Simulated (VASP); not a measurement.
A cell of ZrN (rock salt) near equilibrium:

```
ZrN
1.0
    0.00000     2.27706     2.27706
    2.27706     0.00000     2.27706
    2.27706     2.27706     0.00000
Zr N
1 1
Direct
  0.00000   0.00000   0.00000
  0.50000   0.50000   0.50000
```

Computed with PBEsol GGA, VASP's PBE PAW potentials (set 64) (plane waves; VASP).

```tsv
run	ΔE (meV/atom)	σxx	σyy	σzz	largest shear component, with its sign (GPa)
as it is	0.0	-0.14	-0.14	-0.14	0.00
after one change	32.9	-14.19	-14.19	-14.19	0.00
```
Stress is in GPa, positive when the cell is compressed.

Q: Name the change that produced these shifts.
A) isotropic strain of +2.0 %
B) biaxial strain of -2.0 % in the xy plane
C) isotropic strain of -1.0 %
D) biaxial strain of +2.0 % in the yz plane

A: A, isotropic strain of +2.0 %

The compound is ZrN in the rock salt structure. The electron count is odd and the run is not spin-polarised, which forces a metal.
